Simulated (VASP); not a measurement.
Elastic constants (GPa) of a crystal from LDA (Ceperley-Alder, Perdew-Zunger), VASP's LDA PAW potentials (set 64) run with VASP:

```csv
,xx,yy,zz,yz,xz,xy
xx,23.2,10.7,10.7,0.0,0.0,0.0
yy,10.7,23.2,10.7,0.0,0.0,0.0
zz,10.7,10.7,23.2,0.0,0.0,0.0
yz,0.0,0.0,0.0,5.7,0.0,0.0
xz,0.0,0.0,0.0,0.0,5.7,0.0
xy,0.0,0.0,0.0,0.0,0.0,5.7
```

Work out the Voigt, Reuss and Hill moduli, Young's modulus and Poisson's ratio.

All eigenvalues are positive (smallest 5.7 GPa), so the crystal is stable. K_V = (C11+C22+C33+2(C12+C13+C23))/9 = (69.6 + 2×32.1)/9 = 14.9 GPa; G_V = (69.6 − 32.1 + 3×17.1)/15 = 5.9 GPa. From the compliances, K_R = 14.9 GPa and G_R = 5.9 GPa. Hill: K = 14.9 GPa, G = 5.9 GPa, E = 9KG/(3K+G) = 15.7 GPa, ν = (3K−2G)/(2(3K+G)) = 0.324. K/G = 2.51, above Pugh's 1.75; universal anisotropy A^U = 0.01.

With a density of 3.49 g/cm³, what are the mean sound speeds?

v_l = √((K+4G/3)/ρ) = 2.55 km/s and v_t = √(G/ρ) = 1.30 km/s. The crystal is Rb2Te (space group Fm-3m), cubic.

The structure comes from a computed database's Rb2Te entry (Fm-3m); how it stands against other phases isn't given here. It was relaxed first, which changed the volume by -9 %.
